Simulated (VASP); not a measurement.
Output of a VASP run:

### OSZICAR
```
...
DAV:   2    -0.432047004920E+02   -0.90340E-04   -0.96663E-04  2480   0.188E-01    0.100E-02
DAV:   3    -0.432047074992E+02   -0.70072E-05   -0.93823E-05  1828   0.147E-01    0.551E-03
DAV:   4    -0.432047079902E+02   -0.49092E-06   -0.11851E-05  1044   0.610E-02
   8 F= -.43204708E+02 E0= -.43200461E+02  d E =-.133323E-02
       N       E                     dE             d eps       ncg     rms          rms(c)
DAV:   1    -0.432043588400E+02    0.34866E-03   -0.23013E-01  1980   0.204E+00    0.312E-02
DAV:   2    -0.432046977068E+02   -0.33887E-03   -0.36574E-03  2504   0.376E-01    0.206E-02
DAV:   3    -0.432047245366E+02   -0.26830E-04   -0.38854E-04  1940   0.300E-01    0.107E-02
DAV:   4    -0.432047268647E+02   -0.23281E-05   -0.52842E-05  1708   0.110E-01
   9 F= -.43204727E+02 E0= -.43200517E+02  d E =-.135210E-02
       N       E                     dE             d eps       ncg     rms          rms(c)
DAV:   1    -0.432045295391E+02    0.19500E-03   -0.13268E-01  1980   0.156E+00    0.253E-02
DAV:   2    -0.432047319363E+02   -0.20240E-03   -0.21717E-03  2460   0.289E-01    0.150E-02
DAV:   3    -0.432047518205E+02   -0.19884E-04   -0.26981E-04  1976   0.209E-01    0.701E-03
DAV:   4    -0.432047532620E+02   -0.14415E-05   -0.35252E-05  1348   0.877E-02
  10 F= -.43204753E+02 E0= -.43200507E+02  d E =-.137850E-02
       N       E                     dE             d eps       ncg     rms          rms(c)
DAV:   1    -0.432047198397E+02    0.31981E-04   -0.32942E-02  1984   0.776E-01    0.130E-02
DAV:   2    -0.432047694558E+02   -0.49616E-04   -0.53305E-04  2404   0.151E-01    0.736E-03
DAV:   3    -0.432047751313E+02   -0.56755E-05   -0.72033E-05  1676   0.113E-01    0.324E-03
DAV:   4    -0.432047754552E+02   -0.32396E-06   -0.89731E-06  1004   0.459E-02
  11 F= -.43204775E+02 E0= -.43200548E+02  d E =-.140069E-02
       N       E                     dE             d eps       ncg     rms          rms(c)
DAV:   1    -0.432047711876E+02    0.39436E-05   -0.31029E-03  1996   0.239E-01    0.449E-03
DAV:   2    -0.432047755731E+02   -0.43855E-05   -0.47509E-05  1540   0.488E-02    0.275E-03
DAV:   3    -0.432047764428E+02   -0.86974E-06   -0.10986E-05   956   0.481E-02    0.120E-03
DAV:   4    -0.432047765837E+02   -0.14085E-06   -0.20977E-06   924   0.230E-02
  12 F= -.43204777E+02 E0= -.43200543E+02  d E =-.140182E-02
       N       E                     dE             d eps       ncg     rms          rms(c)
DAV:   1    -0.432047764556E+02   -0.12795E-07   -0.51667E-04  1852   0.970E-02    0.215E-03
DAV:   2    -0.432047770145E+02   -0.55888E-06   -0.61957E-06   900   0.181E-02    0.135E-03
DAV:   3    -0.432047772447E+02   -0.23015E-06   -0.24579E-06   904   0.195E-02    0.655E-04
DAV:   4    -0.432047773158E+02   -0.71170E-07   -0.96466E-07   888   0.136E-02
  13 F= -.43204777E+02 E0= -.43200546E+02  d E =-.140256E-02
       N       E                     dE             d eps       ncg     rms          rms(c)
DAV:   1    -0.432048308255E+02   -0.53581E-04   -0.15658E-01  1920   0.162E+00    0.262E-02
DAV:   2    -0.432050875604E+02   -0.25673E-03   -0.26306E-03  2352   0.290E-01    0.143E-02
DAV:   3    -0.432050967595E+02   -0.91991E-05   -0.11308E-04  1772   0.143E-01    0.792E-03
DAV:   4    -0.432050979799E+02   -0.12203E-05   -0.14380E-05   988   0.113E-01
  14 F= -.43205098E+02 E0= -.43200823E+02  d E =-.320664E-03
```

OUTCAR:
```
------------------------ aborting loop because EDIFF is reached ----------------------------------------
  FORCE on cell =-STRESS in cart. coord.  units (eV):
  Direction    XX          YY          ZZ          XY          YZ          ZX
  --------------------------------------------------------------------------------------
  Total        0.3308393      0.3308393      0.1176720      0.0000000     -0.0000000     -0.0000000
  in kB        1.1586410      1.1586409      0.4121021      0.0000000     -0.0000000     -0.0000000
  external PRESSURE =       0.9097946 kB  Pullay stress =       0.0000000 kB
  volume of cell :      457.49
      direct lattice vectors                 reciprocal lattice vectors
     4.070648713  0.000000000  0.000000000     0.245661090  0.141832500  0.000000000
    -2.035324356  3.525285098  0.000000000     0.000000000  0.283665001  0.000000000
     0.000000000  0.000000000 31.880196511     0.000000000  0.000000000  0.031367435
 POSITION                                       TOTAL-FORCE (eV/Angst)
 -----------------------------------------------------------------------------------
      4.07065      0.00000      9.67218         0.000000     -0.000000     -0.000137
     -0.00000      2.35019      8.89606         0.000000      0.000000     -0.017786
      2.03533      1.17509     13.02581         0.000000      0.000000     -0.017120
      4.07065      0.00000     12.20276        -0.000000     -0.000000      0.000451
     -0.00000      2.35019     16.35527         0.000000      0.000000      0.008613
      2.03533      1.17509     15.52493        -0.000000      0.000000     -0.008613
      4.07065      0.00000     19.67744         0.000000      0.000000     -0.000451
     -0.00000      2.35019     18.85438        -0.000000     -0.000000      0.017120
      2.03533      1.17509     22.98413        -0.000000      0.000000      0.017786
      4.07065      0.00000     22.20802         0.000000      0.000000      0.000137
 -----------------------------------------------------------------------------------
    total drift:                                0.000000      0.000000      0.000000
  FREE ENERGIE OF THE ION-ELECTRON SYSTEM (eV)
  ---------------------------------------------------
  free  energy   TOTEN  =       -43.2050979799 eV

  energy  without entropy=      -43.1922717994  energy(sigma->0) =      -43.20082259

 reached required accuracy - stopping structural energy minimisation
```
(Selected blocks of OUTCAR.)

**POSCAR**
```
Ge(111) slab
1
    4.0706487128    -0.0000000000    -0.0000000000
   -2.0353243564     3.5252850978     0.0000000000
    0.0000000000     0.0000000000    31.8801965107
Ge
10
Direct
  0.0000000000   0.0000000000   0.3045220000
  0.3333330000   0.6666670000   0.2784580000
  0.6666670000   0.3333330000   0.4087770000
  0.0000000000   0.0000000000   0.3827130000
  0.3333330000   0.6666670000   0.5130320000
  0.6666670000   0.3333330000   0.4869680000
  0.0000000000   0.0000000000   0.6172870000
  0.3333330000   0.6666670000   0.5912230000
  0.6666670000   0.3333330000   0.7215420000
  0.0000000000   0.0000000000   0.6954780000
```

Q: Write an INCAR and KPOINTS that could have produced this output.

A: Several could match; the one computed here: the input of the run itself, PBE GGA, plane waves, VASP's PBE PAW potentials (set 64).

**KPOINTS**
```
Automatic mesh
0
Gamma
8 8 1
0 0 0
```

**INCAR**
```
# general
SYSTEM  = Ge(111) slab
PREC    = Normal
ENCUT   = 400
LREAL   = .False.
LASPH   = .True.   # aspherical one-centre terms

# electronic loop
EDIFF   = 1E-5   # SCF stop (eV)
NELM    = 100
NELMIN  = 4
ALGO    = Normal
LMAXMIX = 4

# smearing
ISMEAR  = 1   # Methfessel-Paxton
SIGMA   = 0.1

# functional
GGA     = PE   # PBE

# ions
IBRION  = 2   # conjugate gradients
NSW     = 50
ISIF    = 2   # forces and stress, cell fixed
EDIFFG  = -0.03   # ionic stop

# output
LWAVE   = .True.
LCHARG  = .False.

# other
LDIPOL  = .True.
IDIPOL  = 3
DIPOL   = 0.5 0.5 0.5
```

POTCAR, in this order: Ge_d (PBE.64 set). Program: vasp_std.

The cell is a thin slab with vacuum, built from Ge (diamond): (111) face.
